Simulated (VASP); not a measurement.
# Gap of PbO (Litharge), level by level, part 5 of 7

Wanted: bands and gap of PbO (Litharge) from one functional after another. LASPH is on for some levels and off for others; the table marks which. The start is a cell from a database of measured crystal structures.

VASP 6.6.1, plane waves and PAW; the level of theory is named at each step.

Still holding for the runs below: Spin-orbit coupling is off here; it can split and shift levels that hold much weight on Pb by tenths of an eV or more.

So far, least gap on mesh and path (eV): step 2 (bands, level LDA, k 4×4×3) 1.20; step 6 (bands, level TB-mBJ, k 4×4×3) 1.86; step 7 (bands, level AM05, k 4×4×3) 1.27; step 8 (bands, level BLYP, k 4×4×3) 1.37; step 10 (bands, level HSE06, k 4×4×3) 1.96.

## 11. Bands with HSE03, k 4×4×3

This step: HSE03; plane waves and PAW (Pb_d, O) (VASP 6.6.1).

HSE03, as typed here, screens exact exchange more strongly than HSE06 (HFSCREEN 0.3 against 0.2).

The input, INCAR:

```
SYSTEM = PbO
PREC = Accurate
ENCUT = 520
EDIFF = 1E-06
NELM = 100
ISMEAR = 0
SIGMA = 0.02
LREAL = .FALSE.
ALGO = Normal
LHFCALC = .TRUE.
AEXX = 0.25
GGA = PE
HFSCREEN = 0.3
LASPH = .TRUE.
NBANDS = 26
PRECFOCK = Fast
LORBIT = 11
LWAVE = .FALSE.
LCHARG = .FALSE.
KPAR = 4
```

The input, POSCAR:

```
PbO
1.0
    3.9776877762      0.0000000000      0.0000000000
    0.0000000000      3.9776877762      0.0000000000
    0.0000000000      0.0000000000      5.0259000000
Pb O
2 2
Direct
    0.0000000000      0.5000000000      0.7655000000
    0.5000000000      0.0000000000      0.2345000000
    0.5000000000      0.5000000000      0.0000000000
    0.0000000000      0.0000000000      0.0000000000
```

The input, KPOINTS:

```
Automatic mesh
0
Gamma
4 4 3
0 0 0
```

The input, KPOINTS_OPT:

```
Line mode
6
Line-mode
Reciprocal
  0.00000000   0.00000000   0.00000000 GAMMA
  0.00000000   0.50000000   0.00000000 X

  0.00000000   0.50000000   0.00000000 X
  0.50000000   0.50000000   0.00000000 M

  0.50000000   0.50000000   0.00000000 M
  0.00000000   0.00000000   0.00000000 GAMMA

  0.00000000   0.00000000   0.00000000 GAMMA
  0.00000000   0.00000000   0.50000000 Z

  0.00000000   0.00000000   0.50000000 Z
  0.00000000   0.50000000   0.50000000 R

  0.00000000   0.50000000   0.50000000 R
  0.50000000   0.50000000   0.50000000 A

  0.50000000   0.50000000   0.50000000 A
  0.00000000   0.00000000   0.50000000 Z

  0.00000000   0.50000000   0.00000000 X
  0.00000000   0.50000000   0.50000000 R

  0.50000000   0.50000000   0.00000000 M
  0.50000000   0.50000000   0.50000000 A
```

The projector-augmented-wave data sets are Pb_d and O (PBE family, release 64).

On the command line:

```
$ mpirun -np 8 vasp_std
```

Numbers of over 12 decimals in the logs are rounded to 6 here.

Log:

```text
[banner, memory and clock lines left out]
running    8 mpi-ranks, on    1 nodes
[...]
[... a notice as in an earlier step ...]

 LDA part: xc-table for (Slater+PW92), standard interpolation
 found WAVECAR, reading the header
 POSCAR, INCAR and KPOINTS ok, starting setup
[...]
reading WAVECAR
 the WAVECAR file was read successfully
 initial charge from wavefunction
 entering main loop
       N       E                     dE             d eps       ncg     rms          rms(c)
DAV:   1    -0.257178652279E+02   -0.25718E+02   -0.93617E-01   790   0.106E+01    0.851E-01
DAV:   2    -0.257209435349E+02   -0.30783E-02   -0.11696E-01   798   0.208E+00    0.496E-01
DAV:   3    -0.257203618526E+02    0.58168E-03   -0.18049E-02   970   0.922E-01    0.352E-01
DAV:   4    -0.257194425926E+02    0.91926E-03   -0.11188E-03   922   0.450E-01    0.186E-01
DAV:   5    -0.257192350358E+02    0.20756E-03   -0.76167E-04   854   0.212E-01    0.896E-02
DAV:   6    -0.257191664930E+02    0.68543E-04   -0.60896E-05   802   0.909E-02    0.537E-02
[...]
DAV:   8    -0.257191534041E+02    0.72839E-06   -0.76362E-06   746   0.235E-02
   1 F= -.25719153E+02 E0= -.25719153E+02  d E =-.146985E-36
 Start KPOINTS_OPT (optional k-point list driver)
k-point batch [1-12\54]
       N       E                     dE             ncg
DAV:   1     0.271636677373E+04   -0.76747E+04      624
DAV:   2    -0.278560528243E+04   -0.55020E+04      626
DAV:   3    -0.354573961253E+04   -0.76013E+03      786
DAV:   4    -0.360613052658E+04   -0.60391E+02      744
[...]
DAV:   8    -0.360822018672E+04   -0.61697E-04      808
DAV:   9    -0.360822018920E+04   -0.24772E-05      640
DAV:  10    -0.360822018930E+04   -0.10117E-06      548
[...]
k-point batch [49-54\54]
       N       E                     dE             ncg
DAV:   1     0.779833901569E+04   -0.73592E+04      312
DAV:   2     0.511496924404E+04   -0.26834E+04      340
DAV:   3     0.476130389278E+04   -0.35367E+03      368
DAV:   4     0.473110044999E+04   -0.30203E+02      392
DAV:   5     0.472986129074E+04   -0.12392E+01      388
DAV:   6     0.472982922430E+04   -0.32066E-01      422
DAV:   7     0.472982824634E+04   -0.97796E-03      406
DAV:   8     0.472982821792E+04   -0.28427E-04      430
DAV:   9     0.472982821761E+04   -0.30464E-06      256
```

Wall time 8.3 min (8 MPI ranks of Intel Xeon Platinum 8375C at 2.90GHz (Ice Lake), shared host); peak memory 2.6 GiB; 66 min of CPU time.

OUTCAR, selected parts (step 11):

```text
 POSITION                                       TOTAL-FORCE (eV/Angst)
 -----------------------------------------------------------------------------------
      0.00000      1.98884      3.84733        -0.000000      0.000000      0.050420
      1.98884      0.00000      1.17857         0.000000      0.000000     -0.050420
      1.98884      1.98884      0.00000         0.000000     -0.000000      0.000000
      0.00000      0.00000      0.00000         0.000000      0.000000      0.000000
 -----------------------------------------------------------------------------------
    total drift:                                0.000041      0.000002     -0.000008

  FREE ENERGIE OF THE ION-ELECTRON SYSTEM (eV)
  ---------------------------------------------------
  free  energy   TOTEN  =       -25.7191534041 eV

  energy  without entropy=      -25.7191534041  energy(sigma->0) =      -25.71915340

[... 2 parts as in an earlier step ...]

[... 1 further part left out ...]
[key lines of the parts left out:]
E-fermi :   4.8969
```

The electronic bands at the labelled points (eV, zero at the valence-band top; v1 is the highest filled band, c1 the lowest empty one):

```csv
point,v4,v3,v2,v1,c1,c2,c3,c4
Γ,-2.21,-2.17,-2.17,0.00,3.04,6.18,6.46,6.46
0.60 of the way,-3.07,-2.78,-2.50,-0.49,4.04,4.41,6.32,6.96
X,-3.61,-3.61,-1.86,-1.86,4.06,4.06,7.48,7.48
0.40 of the way,-2.77,-2.77,-1.77,-1.77,3.48,3.48,6.39,6.39
M,-1.79,-1.79,-1.49,-1.49,1.77,1.77,6.01,6.01
0.40 of the way,-3.02,-2.98,-1.66,-0.87,3.16,3.60,5.65,6.26
Γ,-2.21,-2.17,-2.17,0.00,3.04,6.18,6.46,6.46
0.40 of the way,-2.22,-2.18,-2.18,-0.28,2.76,5.56,5.56,5.91
Z,-2.25,-2.19,-2.19,-1.19,2.60,4.74,4.74,4.91
0.60 of the way,-3.04,-2.79,-1.33,-1.17,2.87,4.04,5.68,7.80
R,-3.58,-3.58,-1.20,-1.20,3.70,3.70,7.19,7.19
0.40 of the way,-2.53,-2.53,-1.51,-1.51,3.98,3.98,5.70,5.70
A,-2.38,-2.38,-1.49,-1.49,4.08,4.08,5.52,5.52
0.60 of the way,-3.24,-1.81,-1.69,-1.22,2.97,4.11,4.48,8.01
Z,-2.25,-2.19,-2.19,-1.19,2.60,4.74,4.74,4.91
jump to X,-3.61,-3.61,-1.86,-1.86,4.06,4.06,7.48,7.48
0.60 of the way,-3.59,-3.59,-1.40,-1.40,3.82,3.82,7.33,7.33
R,-3.58,-3.58,-1.20,-1.20,3.70,3.70,7.19,7.19
jump to M,-1.79,-1.79,-1.49,-1.49,1.77,1.77,6.01,6.01
0.60 of the way,-2.19,-2.19,-1.49,-1.49,2.94,2.94,6.45,6.45
A,-2.38,-2.38,-1.49,-1.49,4.08,4.08,5.52,5.52
```

Of the projections kept (Pb, O), the largest for each band there, as a share of the weight inside these atoms' spheres; weight between the spheres isn't counted:

```csv
point,v4,v3,v2,v1,c1,c2,c3,c4
Γ,O 0.93,O 0.91,O 0.91,O 0.56,Pb 0.82,Pb 0.96,Pb 0.68,Pb 0.68
X,O 0.82,O 0.82,O 0.58,O 0.58,Pb 0.62,Pb 0.62,Pb 0.59,Pb 0.59
M,Pb 0.61,Pb 0.61,O 0.97,O 0.97,Pb 0.84,Pb 0.84,Pb 0.89,Pb 0.89
Γ,O 0.93,O 0.91,O 0.91,O 0.56,Pb 0.82,Pb 0.96,Pb 0.68,Pb 0.68
Z,O 0.92,O 0.90,O 0.90,O 0.77,Pb 0.93,Pb 0.93,Pb 0.93,Pb 0.87
R,O 0.82,O 0.82,O 0.65,O 0.65,O 0.54,O 0.54,Pb 0.86,Pb 0.86
```

The gap is 1.77 eV, indirect. Against LDA that is +0.57 eV; this run took 15 times the core time, on fewer points of the path.

## 12. Bands with r2SCANh, k 4×4×3

This step: r2SCANh; plane waves and PAW (Pb_d, O) (VASP 6.6.1).

r2SCANh replaces a tenth of the r2SCAN exchange by exact exchange.

INCAR: that of step 11 with these lines changed.

```diff
@@ -10,5 +10,4 @@
 LHFCALC = .TRUE.
-AEXX = 0.25
-GGA = PE
-HFSCREEN = 0.3
+AEXX = 0.1
+METAGGA = R2SCAN
 LASPH = .TRUE.
@@ -16,2 +15,3 @@
 PRECFOCK = Fast
+HFRCUT = -1
 LORBIT = 11
```

POSCAR is that of step 11.

KPOINTS is that of step 11.

KPOINTS_OPT is that of step 11.

On the command line:

```
$ mpirun -np 8 vasp_std
```

Log:

```text
[banner, memory and clock lines left out]
running    8 mpi-ranks, on    1 nodes
[...]
[... a notice as in an earlier step ...]

 [... a notice as in an earlier step ...]

 LDA part: xc-table for (None), standard interpolation
 found WAVECAR, reading the header
 POSCAR, INCAR and KPOINTS ok, starting setup
[...]
HFRCUT set to (new)   9.694884
 reading WAVECAR
 the WAVECAR file was read successfully
 initial charge from wavefunction
 entering main loop
       N       E                     dE             d eps       ncg     rms          rms(c)
DAV:   1    -0.121834844095E+03   -0.12183E+03   -0.93678E-01   738   0.118E+01    0.981E-01
DAV:   2    -0.121826449559E+03    0.83945E-02   -0.11207E-01   862   0.289E+00    0.506E-01
DAV:   3    -0.121828122138E+03   -0.16726E-02   -0.17534E-02   792   0.971E-01    0.365E-01
DAV:   4    -0.121827927812E+03    0.19433E-03   -0.17522E-03   980   0.579E-01    0.189E-01
[...]
DAV:   9    -0.121828089742E+03   -0.41023E-05   -0.28639E-06   540   0.154E-02    0.153E-02
[...]
1 F= -.12182809E+03 E0= -.12182809E+03  d E =-.280156E-11
 Start KPOINTS_OPT (optional k-point list driver)
k-point batch [1-12\54]
       N       E                     dE             ncg
DAV:   1     0.259433930488E+04   -0.77967E+04      624
DAV:   2    -0.277617392507E+04   -0.53705E+04      626
DAV:   3    -0.350479155023E+04   -0.72862E+03      794
DAV:   4    -0.354810233328E+04   -0.43311E+02      736
DAV:   5    -0.354941127700E+04   -0.13089E+01      848
DAV:   6    -0.354946064792E+04   -0.49371E-01      910
DAV:   7    -0.354946204608E+04   -0.13982E-02      888
DAV:   8    -0.354946207619E+04   -0.30104E-04      816
DAV:   9    -0.354946207652E+04   -0.33179E-06      592
[...]
k-point batch [49-54\54]
       N       E                     dE             ncg
DAV:   1     0.772961073707E+04   -0.74279E+04      312
DAV:   2     0.510693703666E+04   -0.26227E+04      338
DAV:   3     0.478087909481E+04   -0.32606E+03      376
DAV:   4     0.475944015349E+04   -0.21439E+02      368
DAV:   5     0.475872010028E+04   -0.72005E+00      408
DAV:   6     0.475869483467E+04   -0.25266E-01      408
DAV:   7     0.475869409977E+04   -0.73490E-03      420
DAV:   8     0.475869409282E+04   -0.69492E-05      418
DAV:   9     0.475869409271E+04   -0.10841E-06      216
```

Elapsed: 8.5 min, on 8 MPI ranks; peak memory 2 GiB.

Parts of OUTCAR (step 12):

```text
 POSITION                                       TOTAL-FORCE (eV/Angst)
 -----------------------------------------------------------------------------------
      0.00000      1.98884      3.84733        -0.000000      0.000000     -0.023473
      1.98884      0.00000      1.17857         0.000000     -0.000000      0.023473
      1.98884      1.98884      0.00000         0.000000      0.000000      0.000000
      0.00000      0.00000      0.00000        -0.000000      0.000000      0.000000
 -----------------------------------------------------------------------------------
    total drift:                               -0.000002      0.000002     -0.000003

  FREE ENERGIE OF THE ION-ELECTRON SYSTEM (eV)
  ---------------------------------------------------
  free  energy   TOTEN  =      -121.8280917843 eV

  energy  without entropy=     -121.8280917843  energy(sigma->0) =     -121.82809178

[... 2 parts as in an earlier step ...]

[... 1 further part left out ...]
[key lines of the parts left out:]
E-fermi :   4.6866
```

The k-mesh is coarse for unscreened exact exchange, which converges slowly with it.

Electronic bands along the path, in eV, zero at the valence-band top; v1 is the highest filled band, c1 the lowest empty one:

```csv
point,v4,v3,v2,v1,c1,c2,c3,c4
Γ,-2.06,-2.03,-2.03,0.00,3.33,6.41,6.73,6.73
0.60 of the way,-2.93,-2.63,-2.39,-0.49,4.32,4.69,6.56,7.22
X,-3.44,-3.44,-1.83,-1.83,4.33,4.33,7.70,7.70
0.40 of the way,-2.65,-2.65,-1.72,-1.72,3.77,3.77,6.66,6.66
M,-1.80,-1.80,-1.36,-1.36,2.07,2.07,6.28,6.28
0.40 of the way,-2.93,-2.86,-1.53,-0.88,3.46,3.87,5.91,6.52
Γ,-2.06,-2.03,-2.03,0.00,3.33,6.41,6.73,6.73
0.40 of the way,-2.07,-2.04,-2.04,-0.27,3.02,5.84,5.84,6.11
Z,-2.09,-2.06,-2.06,-1.13,2.86,5.01,5.01,5.09
0.60 of the way,-2.89,-2.63,-1.30,-1.12,3.13,4.29,5.95,8.03
R,-3.40,-3.40,-1.17,-1.17,3.96,3.96,7.45,7.45
0.40 of the way,-2.38,-2.38,-1.49,-1.49,4.24,4.24,5.97,5.97
A,-2.41,-2.41,-1.36,-1.36,4.38,4.38,5.81,5.81
0.60 of the way,-3.08,-1.68,-1.67,-1.16,3.21,4.37,4.77,8.27
Z,-2.09,-2.06,-2.06,-1.13,2.86,5.01,5.01,5.09
jump to X,-3.44,-3.44,-1.83,-1.83,4.33,4.33,7.70,7.70
0.60 of the way,-3.41,-3.41,-1.37,-1.37,4.08,4.08,7.59,7.59
R,-3.40,-3.40,-1.17,-1.17,3.96,3.96,7.45,7.45
jump to M,-1.80,-1.80,-1.36,-1.36,2.07,2.07,6.28,6.28
0.60 of the way,-2.21,-2.21,-1.36,-1.36,3.24,3.24,6.68,6.68
A,-2.41,-2.41,-1.36,-1.36,4.38,4.38,5.81,5.81
```

Of the projections kept (Pb, O), the largest for each band there, as a share of the weight inside these atoms' spheres; weight between the spheres isn't counted:

```csv
point,v4,v3,v2,v1,c1,c2,c3,c4
Γ,O 0.93,O 0.91,O 0.91,O 0.58,Pb 0.83,Pb 0.96,Pb 0.68,Pb 0.68
X,O 0.82,O 0.82,O 0.60,O 0.60,Pb 0.62,Pb 0.62,Pb 0.59,Pb 0.59
M,Pb 0.59,Pb 0.59,O 0.97,O 0.97,Pb 0.85,Pb 0.85,Pb 0.89,Pb 0.89
Γ,O 0.93,O 0.91,O 0.91,O 0.58,Pb 0.83,Pb 0.96,Pb 0.68,Pb 0.68
Z,O 0.92,O 0.90,O 0.90,O 0.77,Pb 0.93,Pb 0.93,Pb 0.93,Pb 0.87
R,O 0.82,O 0.82,O 0.67,O 0.67,O 0.55,O 0.55,Pb 0.86,Pb 0.86
```

The gap is 2.07 eV, indirect, from Γ to M. Against LDA that is +0.87 eV; this run took 15 times the core time, on fewer points of the path.

## 13. Bands with B3LYP, k 4×4×3

This step: B3LYP; plane waves and PAW (Pb_d, O) (VASP 6.6.1).

B3LYP, with a fifth of exact exchange, was fitted to molecules.

INCAR: that of step 12 with these lines changed.

```diff
@@ -10,4 +10,7 @@
 LHFCALC = .TRUE.
-AEXX = 0.1
-METAGGA = R2SCAN
+AEXX = 0.2
+GGA = B3
+AGGAX = 0.72
+AGGAC = 0.81
+ALDAC = 0.19
 LASPH = .TRUE.
```

POSCAR is that of step 12.

KPOINTS is that of step 12.

KPOINTS_OPT is that of step 12.

On the command line:

```
$ mpirun -np 8 vasp_std
```

Log:

```text
[banner, memory and clock lines left out]
running    8 mpi-ranks, on    1 nodes
[...]
[... a notice as in an earlier step ...]

 [... a notice as in an earlier step ...]

 LDA part: xc-table for (Slater(with rela. corr.)+VWN3), standard interpolation
 found WAVECAR, reading the header
 POSCAR, INCAR and KPOINTS ok, starting setup
[...]
HFRCUT set to (new)   9.694884
 reading WAVECAR
 the WAVECAR file was read successfully
 initial charge from wavefunction
 entering main loop
       N       E                     dE             d eps       ncg     rms          rms(c)
DAV:   1    -0.259306869959E+02   -0.25931E+02   -0.69556E-01   728   0.808E+00    0.127E+00
DAV:   2    -0.258845864128E+02    0.46101E-01   -0.17382E-01   846   0.473E+00    0.370E-01
DAV:   3    -0.258922993330E+02   -0.77129E-02   -0.77700E-02   890   0.199E+00    0.421E-01
DAV:   4    -0.258906538942E+02    0.16454E-02   -0.63207E-03   898   0.816E-01    0.179E-01
DAV:   5    -0.258908081348E+02   -0.15424E-03   -0.38356E-03   846   0.409E-01    0.727E-02
[...]
1 F= -.25890755E+02 E0= -.25890755E+02  d E =-.292182E-22
 Start KPOINTS_OPT (optional k-point list driver)
k-point batch [1-12\54]
       N       E                     dE             ncg
DAV:   1     0.279990942991E+04   -0.75911E+04      624
DAV:   2    -0.276079454119E+04   -0.55607E+04      626
DAV:   3    -0.352604182596E+04   -0.76525E+03      784
DAV:   4    -0.358016343919E+04   -0.54122E+02      744
DAV:   5    -0.358187770173E+04   -0.17143E+01      864
DAV:   6    -0.358194397728E+04   -0.66276E-01      910
DAV:   7    -0.358194554667E+04   -0.15694E-02      896
DAV:   8    -0.358194558614E+04   -0.39466E-04      864
DAV:   9    -0.358194558660E+04   -0.46605E-06      616
[...]
k-point batch [49-54\54]
       N       E                     dE             ncg
DAV:   1     0.783951893166E+04   -0.73180E+04      312
DAV:   2     0.512669375570E+04   -0.27128E+04      338
DAV:   3     0.476989962856E+04   -0.35679E+03      376
DAV:   4     0.474324435012E+04   -0.26655E+02      400
DAV:   5     0.474237010038E+04   -0.87425E+00      396
DAV:   6     0.474234307185E+04   -0.27029E-01      422
DAV:   7     0.474234205204E+04   -0.10198E-02      422
DAV:   8     0.474234203985E+04   -0.12190E-04      404
DAV:   9     0.474234203955E+04   -0.30256E-06      256
```

Run time: 8.4 min. Hardware: 8 MPI ranks; peak memory 1.9 GiB; 67 min of CPU time.

Parts of OUTCAR (step 13):

```text
 POSITION                                       TOTAL-FORCE (eV/Angst)
 -----------------------------------------------------------------------------------
      0.00000      1.98884      3.84733         0.000000      0.000000     -0.272097
      1.98884      0.00000      1.17857        -0.000000      0.000000      0.272097
      1.98884      1.98884      0.00000        -0.000000     -0.000000      0.000000
      0.00000      0.00000      0.00000        -0.000000      0.000000      0.000000
 -----------------------------------------------------------------------------------
    total drift:                               -0.000053      0.000002     -0.000008

  FREE ENERGIE OF THE ION-ELECTRON SYSTEM (eV)
  ---------------------------------------------------
  free  energy   TOTEN  =       -25.8907553972 eV

  energy  without entropy=      -25.8907553972  energy(sigma->0) =      -25.89075540

[... 2 parts as in an earlier step ...]

[... 1 further part left out ...]
[key lines of the parts left out:]
E-fermi :   4.7449
```

The electronic bands at the labelled points (eV, zero at the valence-band top; v1 is the highest filled band, c1 the lowest empty one):

```csv
point,v4,v3,v2,v1,c1,c2,c3,c4
Γ,-2.15,-2.12,-2.12,0.00,3.68,6.80,7.05,7.05
0.60 of the way,-3.02,-2.72,-2.46,-0.50,4.68,5.05,6.96,7.53
X,-3.54,-3.54,-1.87,-1.87,4.71,4.71,8.09,8.09
0.40 of the way,-2.73,-2.73,-1.77,-1.77,4.14,4.14,7.01,7.01
M,-1.81,-1.81,-1.45,-1.45,2.44,2.44,6.73,6.73
0.40 of the way,-2.98,-2.95,-1.62,-0.89,3.83,4.26,6.30,6.87
Γ,-2.15,-2.12,-2.12,0.00,3.68,6.80,7.05,7.05
0.40 of the way,-2.16,-2.13,-2.13,-0.28,3.40,6.16,6.16,6.52
Z,-2.18,-2.15,-2.15,-1.20,3.26,5.33,5.33,5.58
0.60 of the way,-2.98,-2.73,-1.33,-1.17,3.54,4.70,6.27,8.41
R,-3.50,-3.50,-1.20,-1.20,4.36,4.36,7.76,7.76
0.40 of the way,-2.47,-2.47,-1.52,-1.52,4.64,4.64,6.35,6.35
A,-2.41,-2.41,-1.46,-1.46,4.77,4.77,6.16,6.16
0.60 of the way,-3.19,-1.77,-1.70,-1.21,3.63,4.77,5.13,8.61
Z,-2.18,-2.15,-2.15,-1.20,3.26,5.33,5.33,5.58
jump to X,-3.54,-3.54,-1.87,-1.87,4.71,4.71,8.09,8.09
0.60 of the way,-3.51,-3.51,-1.41,-1.41,4.48,4.48,7.90,7.90
R,-3.50,-3.50,-1.20,-1.20,4.36,4.36,7.76,7.76
jump to M,-1.81,-1.81,-1.45,-1.45,2.44,2.44,6.73,6.73
0.60 of the way,-2.22,-2.22,-1.45,-1.45,3.62,3.62,7.13,7.13
A,-2.41,-2.41,-1.46,-1.46,4.77,4.77,6.16,6.16
```

Of the projections kept (Pb, O), the largest for each band there, as a share of the weight inside these atoms' spheres; weight between the spheres isn't counted:

```csv
point,v4,v3,v2,v1,c1,c2,c3,c4
Γ,O 0.93,O 0.91,O 0.91,O 0.57,Pb 0.82,Pb 0.97,Pb 0.68,Pb 0.68
X,O 0.82,O 0.82,O 0.59,O 0.59,Pb 0.63,Pb 0.63,Pb 0.59,Pb 0.59
M,Pb 0.60,Pb 0.60,O 0.97,O 0.97,Pb 0.84,Pb 0.84,Pb 0.87,Pb 0.87
Γ,O 0.93,O 0.91,O 0.91,O 0.57,Pb 0.82,Pb 0.97,Pb 0.68,Pb 0.68
Z,O 0.92,O 0.90,O 0.90,O 0.77,Pb 0.93,Pb 0.93,Pb 0.93,Pb 0.87
R,O 0.82,O 0.82,O 0.66,O 0.66,O 0.54,O 0.54,Pb 0.85,Pb 0.85
```

The gap is 2.44 eV, indirect, from Γ to M. Against LDA that is +1.24 eV; this run took 15 times the core time, on fewer points of the path.

[end of part 5 of 7]

[Lines on the potential files, build, host, timing and source positions are cut from VASP's logs without a mark.]

[Logs are printed without paths, hosts, clocks, repeated set-up lines and the standing remarks that a program may print on its own settings, such as how far it seeks lower states.]

[Hosts, paths, dates, database ids (printed as entryN), source tags and the programs' standing remarks are cut or masked in the printed files.]

[A measured line is paired with the nearest computed mode of its activity, which favours agreement.]

[In band tables of VASP the shares of atoms and orbitals are scaled to a sum of 1 inside the atoms' spheres.]
